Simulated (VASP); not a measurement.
**InSe: phonons from a supercell**

Aim: the phonon dispersion and thermal properties of InSe. The start is a cell from a database of measured crystal structures.

Main program and level: VASP 6.6.1; LDA; plane waves and PAW (In, Se).

The database entry behind the starting cell differs from later determinations by our own check (c about 1.7 % long), so it need not match the best structure at ambient conditions.

### 1. Starting point

Symmetry: P6_3/mmc, No. 194, hexagonal system. The conventional cell has a = 4.050 Å, b = 4.050 Å, c = 16.930 Å, α = 90.00°, β = 90.00°, γ = 120.00°. Nearest to In lie 3 Se at 2.52 Å. Se has 3 In at 2.52 Å nearest. Farther neighbours and most contacts between anions are not listed.

As a file:

```xyz
8
Lattice="4.0500 0.0000 0.0000 -2.0250 3.5074 0.0000 0.0000 0.0000 16.9300" Properties=species:S:1:pos:R:3 pbc="T T T"
In    2.0250    1.1691   14.2720
In    0.0000    2.3383    5.8070
In    2.0250    1.1691   11.1230
In    0.0000    2.3383    2.6580
Se    2.0250    1.1691    6.7381
Se    0.0000    2.3383   15.2031
Se    2.0250    1.1691    1.7269
Se    0.0000    2.3383   10.1919
```

### 2. Relax the host

Cell and atoms are relaxed first, so that later runs start from this functional's own cell.

INCAR

```
SYSTEM = InSe
PREC = Accurate
ENCUT = 350
EDIFF = 1E-06
NELM = 120
ISMEAR = 0
SIGMA = 0.05
LREAL = .FALSE.
ALGO = Normal
GGA = CA
NBANDS = 26
LORBIT = 11
LWAVE = .FALSE.
LCHARG = .FALSE.
KPAR = 4
IBRION = 2
NSW = 40
ISIF = 3
EDIFFG = -0.02
POTIM = 0.4
```

POSCAR

```
InSe
1.0
    4.0500000000      0.0000000000      0.0000000000
   -2.0250000000      3.5074028853      0.0000000000
    0.0000000000      0.0000000000     16.9300000000
In Se
4 4
Direct
    0.6666666667      0.3333333333      0.8430000000
    0.3333333333      0.6666666667      0.3430000000
    0.6666666667      0.3333333333      0.6570000000
    0.3333333333      0.6666666667      0.1570000000
    0.6666666667      0.3333333333      0.3980000000
    0.3333333333      0.6666666667      0.8980000000
    0.6666666667      0.3333333333      0.1020000000
    0.3333333333      0.6666666667      0.6020000000
```

KPOINTS

```
Automatic mesh
0
Gamma
5 5 2
0 0 0
```

Potentials, in the order of the species: In and Se (LDA family, release 64).

Run with:

```bash
> mpirun -np 4 vasp_std
```

The log of the run:

```text
[banner, memory and clock lines left out]
running    4 mpi-ranks, on    1 nodes
 distrk:  each k-point on    1 cores,    4 groups
 distr:  one band on    1 cores,    1 groups

 POSCAR found type information on POSCAR InSe
 POSCAR found :  2 types and       8 ions
 LDA part: xc-table for (Slater(with rela. corr.)+CA(PZ))
 , standard interpolation
 POSCAR, INCAR and KPOINTS ok, starting setup
 FFT: planning ... GRIDC
 FFT: planning ... GRID_SOFT
 FFT: planning ... GRID
 WAVECAR not read
 entering main loop
       N       E                     dE             d eps       ncg     rms          rms(c)
DAV:   1     0.152526464810E+03    0.15253E+03   -0.10450E+04   520   0.803E+02
DAV:   2    -0.174905802538E+02   -0.17002E+03   -0.16421E+03   690   0.154E+02
DAV:   3    -0.325596713960E+02   -0.15069E+02   -0.14988E+02   666   0.517E+01
DAV:   4    -0.327996085623E+02   -0.23994E+00   -0.23960E+00   664   0.746E+00
DAV:   5    -0.328034540808E+02   -0.38455E-02   -0.38423E-02   684   0.903E-01    0.117E+01
DAV:   6    -0.317960869162E+02    0.10074E+01   -0.12506E+00   580   0.392E+00    0.700E+00
DAV:   7    -0.315201195364E+02    0.27597E+00   -0.84879E-01   622   0.307E+00    0.113E+00
DAV:   8    -0.315009633631E+02    0.19156E-01   -0.98357E-02   636   0.125E+00    0.581E-01
DAV:   9    -0.315008813274E+02    0.82036E-04   -0.10285E-02   608   0.433E-01    0.122E-01
DAV:  10    -0.315006462481E+02    0.23508E-03   -0.75785E-04   660   0.106E-01    0.799E-02
DAV:  11    -0.315006591621E+02   -0.12914E-04   -0.11156E-04   636   0.418E-02    0.140E-02
DAV:  12    -0.315006576944E+02    0.14677E-05   -0.50284E-06   676   0.911E-03    0.482E-03
DAV:  13    -0.315006577734E+02   -0.78964E-07   -0.97604E-07   346   0.424E-03
   1 F= -.31500658E+02 E0= -.31499588E+02  d E =-.315007E+02
 curvature:   0.00 expect dE= 0.000E+00 dE for cont linesearch  0.000E+00
 trial: gam= 0.00000 g(F)=  0.179E+01 g(S)=  0.126E+01 ort = 0.000E+00 (trialstep = 0.100E+01)
 search vector abs. value=  0.305E+01
 bond charge predicted
       N       E                     dE             d eps       ncg     rms          rms(c)
DAV:   1    -0.334799536842E+02   -0.19793E+01   -0.58102E+01   536   0.311E+01    0.630E+00
DAV:   2    -0.328397248009E+02    0.64023E+00   -0.39351E+00   598   0.885E+00    0.317E+00
DAV:   3    -0.326834692457E+02    0.15626E+00   -0.70556E-01   580   0.295E+00    0.159E+00
DAV:   4    -0.326463470601E+02    0.37122E-01   -0.34767E-02   554   0.895E-01    0.705E-01
DAV:   5    -0.326365539252E+02    0.97931E-02   -0.18321E-02   560   0.526E-01    0.229E-01
DAV:   6    -0.326366783919E+02   -0.12447E-03   -0.10182E-03   562   0.132E-01    0.118E-01
DAV:   7    -0.326366215114E+02    0.56881E-04   -0.15759E-04   628   0.491E-02    0.482E-02
DAV:   8    -0.326366224095E+02   -0.89809E-06   -0.43489E-05   602   0.252E-02    0.115E-02
DAV:   9    -0.326366238278E+02   -0.14184E-05   -0.60061E-06   544   0.103E-02    0.703E-03
DAV:  10    -0.326366234497E+02    0.37808E-06   -0.10558E-06   322   0.418E-03
   2 F= -.32636623E+02 E0= -.32636623E+02  d E =-.113597E+01
[... from here on, the cycles between the ionic steps are left out ...]
   3 F= -.32677778E+02 E0= -.32677778E+02  d E =-.117712E+01
   4 F= -.33036907E+02 E0= -.33036907E+02  d E =-.359129E+00
   5 F= -.33125044E+02 E0= -.33125044E+02  d E =-.447266E+00
   6 F= -.33223690E+02 E0= -.33223226E+02  d E =-.986460E-01
   7 F= -.33239272E+02 E0= -.33239078E+02  d E =-.114228E+00
   8 F= -.33300954E+02 E0= -.33300953E+02  d E =-.616810E-01
   9 F= -.33303440E+02 E0= -.33303440E+02  d E =-.641677E-01
  10 F= -.33303437E+02 E0= -.33303437E+02  d E =-.641648E-01
  11 F= -.33306289E+02 E0= -.33306289E+02  d E =-.285150E-02
  12 F= -.33306838E+02 E0= -.33306838E+02  d E =-.340109E-02
  13 F= -.33308184E+02 E0= -.33308184E+02  d E =-.134552E-02
  14 F= -.33308598E+02 E0= -.33308598E+02  d E =-.175926E-02
  15 F= -.33309405E+02 E0= -.33309405E+02  d E =-.807837E-03
  16 F= -.33311603E+02 E0= -.33311603E+02  d E =-.300552E-02
  17 F= -.33314905E+02 E0= -.33314905E+02  d E =-.630729E-02
  18 F= -.33316818E+02 E0= -.33316817E+02  d E =-.822015E-02
  19 F= -.33316959E+02 E0= -.33316959E+02  d E =-.836123E-02
  20 F= -.33317264E+02 E0= -.33317263E+02  d E =-.304776E-03
 trial-energy change:   -0.000305  1 .order   -0.000317   -0.001356    0.000722
 step:   0.7824(harm=  0.7919)  dis= 0.00127  next Energy=   -33.317393 (dE=-0.434E-03)
 bond charge predicted
       N       E                     dE             d eps       ncg     rms          rms(c)
DAV:   1    -0.333174609067E+02   -0.19738E-03   -0.59240E-03   522   0.324E-01    0.684E-02
DAV:   2    -0.333174127028E+02    0.48204E-04   -0.34527E-04   548   0.865E-02    0.248E-02
DAV:   3    -0.333173982357E+02    0.14467E-04   -0.54018E-05   592   0.271E-02    0.119E-02
DAV:   4    -0.333173947786E+02    0.34571E-05   -0.37378E-06   520   0.934E-03    0.561E-03
DAV:   5    -0.333173938835E+02    0.89512E-06   -0.16787E-06   344   0.534E-03
  21 F= -.33317394E+02 E0= -.33317393E+02  d E =-.435057E-03
 curvature:  -0.42 expect dE=-0.315E-04 dE for cont linesearch -0.158E-10
 trial: gam= 0.06788 g(F)=  0.638E-05 g(S)=  0.681E-04 ort = 0.211E-06 (trialstep = 0.113E+01)
 search vector abs. value=  0.800E-04
 reached required accuracy - stopping structural energy minimisation
```

Wall time 5.6 min (4 MPI ranks of AMD EPYC 7R43, shared host); peak memory 0.88 GiB; 22 min of CPU time.

The logs omit lines about the potential files and the build; timing stands in the text.

Parts of OUTCAR (step 2):

```text
ion  position               nearest neighbor table
   1  0.667  0.333  0.843-   6 2.52   6 2.52   6 2.52   3 3.15
   2  0.333  0.667  0.343-   5 2.52   5 2.52   5 2.52   4 3.15
   3  0.667  0.333  0.657-   8 2.52   8 2.52   8 2.52   1 3.15
   4  0.333  0.667  0.157-   7 2.52   7 2.52   7 2.52   2 3.15
   5  0.667  0.333  0.398-   2 2.52   2 2.52   2 2.52
   6  0.333  0.667  0.898-   1 2.52   1 2.52   1 2.52
   7  0.667  0.333  0.102-   4 2.52   4 2.52   4 2.52
   8  0.333  0.667  0.602-   3 2.52   3 2.52   3 2.52

  LATTYP: Found a hexagonal cell.
 ALAT       =     4.0500000000
 C/A-ratio  =     4.1802469136

 Subroutine GETGRP returns: Found 24 space group operations
 (whereof 12 operations were pure point group operations)

The static configuration has the point symmetry D_3d.
 The point group associated with its full space group is D_6h.

 Found     10 irreducible k-points:

   k-points           NKPTS =     10   k-points in BZ     NKDIM =     10   number of bands    NBANDS=     26

   dimension x,y,z NGX =    28 NGY =   28 NGZ =  108
   dimension x,y,z NGXF=    56 NGYF=   56 NGZF=  216

   ENCUT  =  350.0 eV  25.72 Ry    5.07 a.u.   6.18  6.18 25.83*2*pi/ulx,y,z

   NELECT =      36.0000    total number of electrons

 k-points in reciprocal lattice and weights: Automatic mesh
   0.00000000  0.00000000  0.00000000       0.020
   0.20000000  0.00000000  0.00000000       0.120
   0.40000000 -0.00000000  0.00000000       0.120
   0.20000000  0.20000000  0.00000000       0.120
   0.40000000  0.20000000  0.00000000       0.120
   0.00000000  0.00000000  0.50000000       0.020
   0.20000000  0.00000000  0.50000000       0.120
   0.40000000 -0.00000000  0.50000000       0.120
   0.20000000  0.20000000  0.50000000       0.120
   0.40000000  0.20000000  0.50000000       0.120

 average (electrostatic) potential at core
       1 -39.6763       2 -39.6763       3 -39.6763       4 -39.6763       5 -61.1042
       6 -61.1042       7 -61.1042       8 -61.1042

 E-fermi :   3.3431

 k-point     1 :       0.0000    0.0000    0.0000
  band No.  band energies     occupation
    ...
     14       2.0005      2.00000
     15       2.0005      2.00000
     16       2.0857      2.00000
     17       2.0857      2.00000
     18       3.2086      1.99986
     19       3.4775      0.00014
     20       4.9731      0.00000
     21       5.2359      0.00000
     22       5.2537      0.00000
     23       7.3045      0.00000
    ...

 k-point     2 :       0.2000    0.0000    0.0000
  band No.  band energies     occupation
    ...
     14       1.3960      2.00000
     15       1.5935      2.00000
     16       1.7365      2.00000
     17       2.0704      2.00000
     18       2.8083      2.00000
     19       5.0166      0.00000
     20       5.3467      0.00000
     21       5.4121      0.00000
     22       5.8902      0.00000
     23       6.8521      0.00000
    ...

 k-point     3 :       0.4000   -0.0000    0.0000
  band No.  band energies     occupation
    ...
     14       1.0332      2.00000
     15       1.1920      2.00000
     16       1.2393      2.00000
     17       1.3211      2.00000
     18       1.9579      2.00000
     19       4.2626      0.00000
     20       4.4245      0.00000
     21       5.1249      0.00000
     22       5.2232      0.00000
     23       6.4660      0.00000
    ...

  Total       -0.0137166     -0.0137166     -0.1172528      0.0000000     -0.0000000      0.0000000
  in kB       -0.0971594     -0.0971594     -0.8305414      0.0000000     -0.0000000      0.0000000
  external PRESSURE =      -0.3416201 kB  Pullay stress =       0.0000000 kB

  energy-cutoff  :      350.00
  volume of cell :      226.19
      direct lattice vectors                 reciprocal lattice vectors
     3.986890009  0.000000000 -0.000000000     0.250822069  0.144812189  0.000000000
    -1.993445005  3.452748030 -0.000000000     0.000000000  0.289624378  0.000000000
    -0.000000000 -0.000000000 16.431349345     0.000000000  0.000000000  0.060859274

 POSITION                                       TOTAL-FORCE (eV/Angst)
 -----------------------------------------------------------------------------------
      1.99345      1.15092     13.69111         0.000000     -0.000000     -0.002970
     -0.00000      2.30183      5.47544         0.000000     -0.000000     -0.002970
      1.99345      1.15092     10.95591         0.000000      0.000000      0.002970
     -0.00000      2.30183      2.74023        -0.000000     -0.000000      0.002970
      1.99345      1.15092      6.75751        -0.000000      0.000000     -0.005702
     -0.00000      2.30183     14.97318         0.000000     -0.000000     -0.005702
      1.99345      1.15092      1.45817        -0.000000      0.000000      0.005702
     -0.00000      2.30183      9.67384         0.000000     -0.000000      0.005702
 -----------------------------------------------------------------------------------
    total drift:                               -0.000000      0.000000      0.000000

  FREE ENERGIE OF THE ION-ELECTRON SYSTEM (eV)
  ---------------------------------------------------
  free  energy   TOTEN  =       -33.3173938835 eV

  energy  without entropy=      -33.3173930676  energy(sigma->0) =      -33.31739348

 reached required accuracy - stopping structural energy minimisation

 total charge
# of ion       s       p       d       tot
------------------------------------------
    1        1.235   1.336   0.187   2.758
    2        1.235   1.336   0.187   2.758
    3        1.235   1.336   0.187   2.758
    4        1.235   1.336   0.187   2.758
    5        1.480   2.332   0.021   3.834
    6        1.480   2.332   0.021   3.834
    7        1.480   2.332   0.021   3.834
    8        1.480   2.332   0.021   3.834
--------------------------------------------------
tot         10.860  14.674   0.834  26.367

[... 3 further parts left out ...]
```

CONTCAR:

```
InSe
   1.00000000000000
     3.9868900092379023    0.0000000000000000   -0.0000000000000000
    -1.9934450046189511    3.4527480300690976   -0.0000000000000000
    -0.0000000000000000   -0.0000000000000000   16.4313493454461153
  In              Se
     4     4
Direct
     0.6666666667000030    0.3333333332999970    0.8332313017353055
     0.3333333332999970    0.6666666667000030    0.3332313017353055
     0.6666666667000030    0.3333333332999970    0.6667686982646945
     0.3333333332999970    0.6666666667000030    0.1667686982646946
     0.6666666667000030    0.3333333332999970    0.4112569962187720
     0.3333333332999970    0.6666666667000030    0.9112569962187721
     0.6666666667000030    0.3333333332999970    0.0887430037812280
     0.3333333332999970    0.6666666667000030    0.5887430037812279
```

The gap is read on the k-mesh alone, so it is an upper bound where the band edges lie off the mesh. The data set In keeps the semicore shell frozen, which is cheaper and a little less accurate. The run keeps the 24 symmetry operations of its start, so it cannot find a distortion of lower symmetry.

Step by step:

| step | energy less that of the first step (eV) | largest force (eV/Å) | pressure (GPa) | volume (Å³) |
| --- | --- | --- | --- | --- |
| 1 | 0.0000 | 2.8421 | 4.79 | 240.49 |
| 2 | -1.1360 | 0.5384 | -3.98 | 266.10 |
| 3 | -1.1771 | 0.9345 | -2.92 | 261.47 |
| 4 | -1.5362 | 0.3751 | -1.86 | 248.41 |
| 5 | -1.6244 | 0.3014 | -0.65 | 238.87 |
| 6 | -1.7230 | 0.4026 | 0.56 | 232.43 |
| 7 | -1.7386 | 0.4972 | 1.31 | 228.77 |
| 8 | -1.8003 | 0.1625 | 0.13 | 230.60 |
| 9 | -1.8028 | 0.0828 | -0.13 | 231.01 |
| 10 | -1.8028 | 0.0762 | -0.16 | 231.05 |
| 11 | -1.8056 | 0.0472 | -0.14 | 230.36 |
| 12 | -1.8062 | 0.0850 | -0.12 | 229.87 |
| 13 | -1.8075 | 0.0634 | 0.07 | 228.92 |
| 14 | -1.8079 | 0.0833 | 0.26 | 227.96 |
| 15 | -1.8087 | 0.0806 | 0.25 | 227.85 |
| 16 | -1.8109 | 0.0722 | 0.22 | 227.53 |
| 17 | -1.8142 | 0.0547 | 0.17 | 226.87 |
| 18 | -1.8162 | 0.0628 | 0.09 | 225.56 |
| 19 | -1.8163 | 0.0514 | 0.11 | 225.83 |
| 20 | -1.8166 | 0.0237 | -0.11 | 226.39 |
| 21 | -1.8167 | 0.0057 | -0.03 | 226.19 |

| conventional cell, symmetrised | before | after | change |
| --- | --- | --- | --- |
| a (Å) | 4.050 | 3.987 | -1.6 % |
| b (Å) | 4.050 | 3.987 | -1.6 % |
| c (Å) | 16.930 | 16.431 | -2.9 % |
| volume (Å³/atom) | 30.06 | 28.27 | -5.9 % |

The atoms that moved most (Å, as changes of fractional coordinates times the final cell):

| atom | dx | dy | dz | length |
| --- | --- | --- | --- | --- |
| Se7 | 0.000 | 0.000 | -0.218 | 0.218 |
| Se5 | 0.000 | 0.000 | 0.218 | 0.218 |
| Se6 | 0.000 | 0.000 | 0.218 | 0.218 |
| Se8 | 0.000 | 0.000 | -0.218 | 0.218 |
| In2 | 0.000 | 0.000 | -0.161 | 0.161 |
| In4 | 0.000 | 0.000 | 0.161 | 0.161 |
| In3 | 0.000 | 0.000 | 0.161 | 0.161 |
| In1 | 0.000 | 0.000 | -0.161 | 0.161 |

The relaxed structure:

```xyz
8
Lattice="3.9869 0.0000 0.0000 -1.9934 3.4527 0.0000 0.0000 0.0000 16.4313" Properties=species:S:1:pos:R:3 pbc="T T T"
In    1.9934    1.1509   13.6911
In    0.0000    2.3018    5.4754
In    1.9934    1.1509   10.9559
In    0.0000    2.3018    2.7402
Se    1.9934    1.1509    6.7575
Se    0.0000    2.3018   14.9732
Se    1.9934    1.1509    1.4582
Se    0.0000    2.3018    9.6738
```

A gap read on the k-mesh alone can miss the band edges.

Numbers from this step:

```yaml
electronic_cycles: 152
electrons: 36
free_energy_toten: -33.32 eV
fermi_energy: 3.343 eV
pressure: -0.03416 GPa
labelled_metallic_from_the_levels_on_this_mesh: no
gap_on_the_k_mesh: 0.2689 eV
least_direct_gap_on_the_k_mesh: 0.2689 eV
```

The run ended after 21 ionic steps, 1.817 eV below its first step, once forces and stress met EDIFFG = -0.02.

(Continued in part 2 of 4.)

[Lines on the potential files, build, host, timing and source positions are cut from VASP's logs without a mark.]

[Logs are printed without paths, hosts, clocks, repeated set-up lines and the standing remarks that a program may print on its own settings, such as how far it seeks lower states.]

[Hosts, paths, dates, database ids (printed as entryN), source tags and the programs' standing remarks are cut or masked in the printed files.]

[Runs that stopped without an error message from VASP are left out.]
